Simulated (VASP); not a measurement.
All values below come from PBE GGA, VASP's PBE PAW potentials (set 64) (plane waves; VASP 6.6.1).

VASP ran on this input.

POSCAR:
```
MgI2
1.0
  4.1524640000   0.0000000000   0.0000000000
 -2.0762320000   3.5961390000   0.0000000000
  0.0000000000   0.0000000000   7.0325410000
Mg I
1 2
direct
  0.0000000000   0.0000000000   0.0000000000
  0.3333330000   0.6666670000   0.2340800000
  0.6666670000   0.3333330000   0.7659200000
```

**KPOINTS**
```
Automatic mesh
0
Gamma
7 7 4
0 0 0
```

INCAR:
```
ISMEAR = 0   # Gaussian
LMAXMIX = 4   # l cut-off of mixed one-centre charges
ENCUT = 300   # plane-wave cut-off (eV)
SIGMA = 0.01   # width (eV)
EDIFFG = -0.01
PREC = Accurate
LREAL = .FALSE.   # projection in real space or not
GGA = PE
LCHARG = .FALSE.
NELM = 100   # most electronic steps
ALGO = Normal   # blocked Davidson
SYSTEM = MgI2
IBRION = 2
NSW = 50   # most ionic steps
ISIF = 3   # ions, shape and volume
LWAVE = .FALSE.
EDIFF = 1E-6
LASPH = .TRUE.
```

POTCAR, in this order: Mg I (PBE.64 set). Program: vasp_std.

Output of the run:

**OSZICAR**
```
...
   6 F= -.77283290E+01 E0= -.77283290E+01  d E =-.265776E-02
       N       E                     dE             d eps       ncg     rms          rms(c)
DAV:   1    -0.773925876066E+01   -0.10930E-01   -0.11041E+00   672   0.581E+00    0.557E-01
DAV:   2    -0.773500009619E+01    0.42587E-02   -0.43304E-02   732   0.139E+00    0.280E-01
DAV:   3    -0.773219064617E+01    0.28095E-02   -0.40110E-03   768   0.367E-01    0.128E-01
DAV:   4    -0.773156750065E+01    0.62315E-03   -0.99879E-04   784   0.181E-01    0.112E-01
DAV:   5    -0.773149033440E+01    0.77166E-04   -0.22774E-04   796   0.973E-02    0.270E-02
DAV:   6    -0.773149510057E+01   -0.47662E-05   -0.25619E-05   812   0.323E-02    0.114E-02
DAV:   7    -0.773149656004E+01   -0.14595E-05   -0.84403E-07   524   0.692E-03    0.562E-03
DAV:   8    -0.773149745600E+01   -0.89596E-06   -0.78242E-07   480   0.645E-03
   7 F= -.77314975E+01 E0= -.77314975E+01  d E =-.582620E-02
       N       E                     dE             d eps       ncg     rms          rms(c)
DAV:   1    -0.776492031420E+01   -0.33424E-01   -0.43374E+00   672   0.115E+01    0.111E+00
DAV:   2    -0.774952904120E+01    0.15391E-01   -0.17044E-01   716   0.276E+00    0.578E-01
DAV:   3    -0.773875711907E+01    0.10772E-01   -0.14461E-02   780   0.700E-01    0.255E-01
DAV:   4    -0.773581182135E+01    0.29453E-02   -0.46257E-03   772   0.379E-01    0.220E-01
DAV:   5    -0.773546382272E+01    0.34800E-03   -0.97428E-04   804   0.199E-01    0.660E-02
DAV:   6    -0.773548377809E+01   -0.19955E-04   -0.12682E-04   788   0.713E-02    0.230E-02
DAV:   7    -0.773548960336E+01   -0.58253E-05   -0.59578E-06   788   0.168E-02    0.999E-03
DAV:   8    -0.773549280405E+01   -0.32007E-05   -0.35287E-06   684   0.122E-02    0.248E-03
DAV:   9    -0.773549341422E+01   -0.61017E-06   -0.36757E-07   592   0.466E-03
   8 F= -.77354934E+01 E0= -.77354934E+01  d E =-.982215E-02
       N       E                     dE             d eps       ncg     rms          rms(c)
DAV:   1    -0.784066259186E+01   -0.10517E+00   -0.16690E+01   672   0.225E+01    0.227E+00
DAV:   2    -0.779270229975E+01    0.47960E-01   -0.66912E-01   708   0.543E+00    0.122E+00
DAV:   3    -0.775384468613E+01    0.38858E-01   -0.47498E-02   784   0.130E+00    0.539E-01
DAV:   4    -0.773845855240E+01    0.15386E-01   -0.23516E-02   768   0.821E-01    0.431E-01
DAV:   5    -0.773670370488E+01    0.17548E-02   -0.39942E-03   828   0.400E-01    0.170E-01
DAV:   6    -0.773670901443E+01   -0.53096E-05   -0.94233E-04   736   0.185E-01    0.483E-02
DAV:   7    -0.773674244607E+01   -0.33432E-04   -0.56322E-05   776   0.526E-02    0.191E-02
DAV:   8    -0.773676079273E+01   -0.18347E-04   -0.23425E-05   692   0.320E-02    0.544E-03
DAV:   9    -0.773676344983E+01   -0.26571E-05   -0.22697E-06   776   0.111E-02    0.257E-03
DAV:  10    -0.773676366411E+01   -0.21428E-06   -0.25106E-07   480   0.397E-03
   9 F= -.77367637E+01 E0= -.77367637E+01  d E =-.110924E-01
       N       E                     dE             d eps       ncg     rms          rms(c)
DAV:   1    -0.774712647465E+01   -0.10363E-01   -0.29643E-01   684   0.282E+00    0.440E-01
DAV:   2    -0.774023821540E+01    0.68883E-02   -0.11955E-02   712   0.699E-01    0.226E-01
DAV:   3    -0.773789102589E+01    0.23472E-02   -0.68147E-03   744   0.415E-01    0.150E-01
DAV:   4    -0.773785461103E+01    0.36415E-04   -0.12837E-04   876   0.862E-02    0.137E-01
DAV:   5    -0.773777362620E+01    0.80985E-04   -0.24360E-04   776   0.918E-02    0.200E-02
DAV:   6    -0.773777641099E+01   -0.27848E-05   -0.14595E-05   792   0.256E-02    0.146E-02
DAV:   7    -0.773777815812E+01   -0.17471E-05   -0.20202E-06   620   0.116E-02    0.594E-03
DAV:   8    -0.773777856554E+01   -0.40742E-06   -0.14257E-06   492   0.892E-03
  10 F= -.77377786E+01 E0= -.77377786E+01  d E =-.101490E-02
       N       E                     dE             d eps       ncg     rms          rms(c)
DAV:   1    -0.773965983998E+01   -0.18817E-02   -0.57114E-02   680   0.124E+00    0.195E-01
DAV:   2    -0.773832762604E+01    0.13322E-02   -0.23240E-03   704   0.306E-01    0.977E-02
DAV:   3    -0.773787702106E+01    0.45060E-03   -0.13039E-03   748   0.181E-01    0.657E-02
DAV:   4    -0.773786984673E+01    0.71743E-05   -0.24656E-05   884   0.377E-02    0.601E-02
DAV:   5    -0.773785355131E+01    0.16295E-04   -0.48296E-05   776   0.409E-02    0.102E-02
DAV:   6    -0.773785381140E+01   -0.26009E-06   -0.27787E-06   776   0.112E-02
  11 F= -.77378538E+01 E0= -.77378538E+01  d E =-.109015E-02
       N       E                     dE             d eps       ncg     rms          rms(c)
DAV:   1    -0.773786492941E+01   -0.11378E-04   -0.30317E-04   680   0.899E-02    0.163E-02
DAV:   2    -0.773785783946E+01    0.70899E-05   -0.12522E-05   704   0.225E-02    0.867E-03
DAV:   3    -0.773785600534E+01    0.18341E-05   -0.67900E-06   780   0.132E-02    0.441E-03
DAV:   4    -0.773785605106E+01   -0.45724E-07   -0.12639E-07   340   0.285E-03
  12 F= -.77378561E+01 E0= -.77378561E+01  d E =-.109239E-02
       N       E                     dE             d eps       ncg     rms          rms(c)
DAV:   1    -0.773822694057E+01   -0.37094E-03   -0.12224E-02   680   0.575E-01    0.913E-02
DAV:   2    -0.773793869197E+01    0.28825E-03   -0.50163E-04   708   0.141E-01    0.449E-02
DAV:   3    -0.773784486242E+01    0.93830E-04   -0.27737E-04   752   0.837E-02    0.303E-02
DAV:   4    -0.773784400170E+01    0.86072E-06   -0.52442E-06   796   0.175E-02
  13 F= -.77378440E+01 E0= -.77378440E+01  d E =-.108034E-02
       N       E                     dE             d eps       ncg     rms          rms(c)
DAV:   1    -0.773791063139E+01   -0.65769E-04   -0.27969E-03   672   0.276E-01    0.470E-02
DAV:   2    -0.773783919315E+01    0.71438E-04   -0.11677E-04   724   0.677E-02    0.236E-02
DAV:   3    -0.773781637276E+01    0.22820E-04   -0.69816E-05   744   0.418E-02    0.148E-02
DAV:   4    -0.773781628968E+01    0.83084E-07   -0.11807E-06   548   0.891E-03
  14 F= -.77378163E+01 E0= -.77378163E+01  d E =-.105263E-02
       N       E                     dE             d eps       ncg     rms          rms(c)
DAV:   1    -0.773788589496E+01   -0.69522E-04   -0.17173E-03   680   0.215E-01    0.322E-02
DAV:   2    -0.773784966028E+01    0.36235E-04   -0.68397E-05   704   0.530E-02    0.162E-02
DAV:   3    -0.773783648780E+01    0.13172E-04   -0.36281E-05   744   0.305E-02    0.111E-02
DAV:   4    -0.773783613926E+01    0.34855E-06   -0.58187E-07   496   0.632E-03
  15 F= -.77378361E+01 E0= -.77378361E+01  d E =-.107248E-02
       N       E                     dE             d eps       ncg     rms          rms(c)
DAV:   1    -0.773803483701E+01   -0.19835E-03   -0.54522E-03   740   0.420E-01    0.411E-02
DAV:   2    -0.773797742007E+01    0.57417E-04   -0.21294E-04   776   0.980E-02    0.225E-02
DAV:   3    -0.773795632331E+01    0.21097E-04   -0.41398E-05   804   0.354E-02    0.110E-02
DAV:   4    -0.773795537182E+01    0.95149E-06   -0.21101E-06   576   0.104E-02
  16 F= -.77379554E+01 E0= -.77379554E+01  d E =-.119233E-03
       N       E                     dE             d eps       ncg     rms          rms(c)
DAV:   1    -0.773880092442E+01   -0.84460E-03   -0.48503E-02   748   0.125E+00    0.125E-01
DAV:   2    -0.773827890313E+01    0.52202E-03   -0.18681E-03   772   0.290E-01    0.664E-02
DAV:   3    -0.773808261576E+01    0.19629E-03   -0.38498E-04   796   0.108E-01    0.339E-02
DAV:   4    -0.773807258627E+01    0.10029E-04   -0.22002E-05   908   0.312E-02    0.344E-02
DAV:   5    -0.773806817074E+01    0.44155E-05   -0.73544E-06   812   0.174E-02    0.619E-03
DAV:   6    -0.773806815977E+01    0.10971E-07   -0.13154E-06   408   0.784E-03
  17 F= -.77380682E+01 E0= -.77380682E+01  d E =-.232021E-03
```

OUTCAR:
```
------------------------ aborting loop because EDIFF is reached ----------------------------------------
  FORCE on cell =-STRESS in cart. coord.  units (eV):
  Direction    XX          YY          ZZ          XY          YZ          ZX
  --------------------------------------------------------------------------------------
  Total        0.0214908      0.0214908      0.0053226      0.0000000      0.0000000     -0.0000000
  in kB        0.2876507      0.2876507      0.0712423      0.0000000      0.0000000     -0.0000000
  external PRESSURE =       0.2155146 kB  Pullay stress =       0.0000000 kB
  volume of cell :      119.70
      direct lattice vectors                 reciprocal lattice vectors
     4.201410567  0.000000000 -0.000000000     0.238015301  0.137418210 -0.000000000
    -2.100705284  3.638527960  0.000000000    -0.000000000  0.274836420 -0.000000000
    -0.000000000  0.000000000  7.830271466     0.000000000 -0.000000000  0.127709493
 POSITION                                       TOTAL-FORCE (eV/Angst)
 -----------------------------------------------------------------------------------
     -0.00000      0.00000      0.00000        -0.000000     -0.000000      0.000000
     -0.00000      2.42569      1.67261        -0.000000      0.000000      0.002735
      2.10071      1.21284      6.15766         0.000000     -0.000000     -0.002735
 -----------------------------------------------------------------------------------
    total drift:                               -0.000000     -0.000000      0.000000
  FREE ENERGIE OF THE ION-ELECTRON SYSTEM (eV)
  ---------------------------------------------------
  free  energy   TOTEN  =        -7.7380681598 eV

  energy  without entropy=       -7.7380681598  energy(sigma->0) =       -7.73806816

 reached required accuracy - stopping structural energy minimisation
```
(Selected blocks of OUTCAR.)

**CONTCAR**
```
MgI2
   1.00000000000000
     4.2014105672769526    0.0000000000000011   -0.0000000000000001
    -2.1007052836384763    3.6385279596985622    0.0000000000000004
    -0.0000000000000002    0.0000000000000007    7.8302714658996981
  Mg              I
     1     2
Direct
     0.0000000000000000    0.0000000000000000    0.0000000000000000
     0.3333330000000032    0.6666669999999968    0.2136086368261249
     0.6666669999999968    0.3333330000000032    0.7863913631738751
```

Energy and stress use the plane-wave basis of the starting cell.

The structure comes from a computed database's MgI2 entry; how it stands against other phases isn't given here. This run relaxes it. MgI2 is layered, and PBE lacks the long-range dispersion that helps bind the layers, so the gap between them, and with it c, comes out too long. Symmetry was kept, so distortions that lower it aren't found. The run is one of a series of settings (EDIFFG = -0.01, IBRION = 2, ISIF = 3, NSW = 50 against the base run), some of them coarse on purpose.
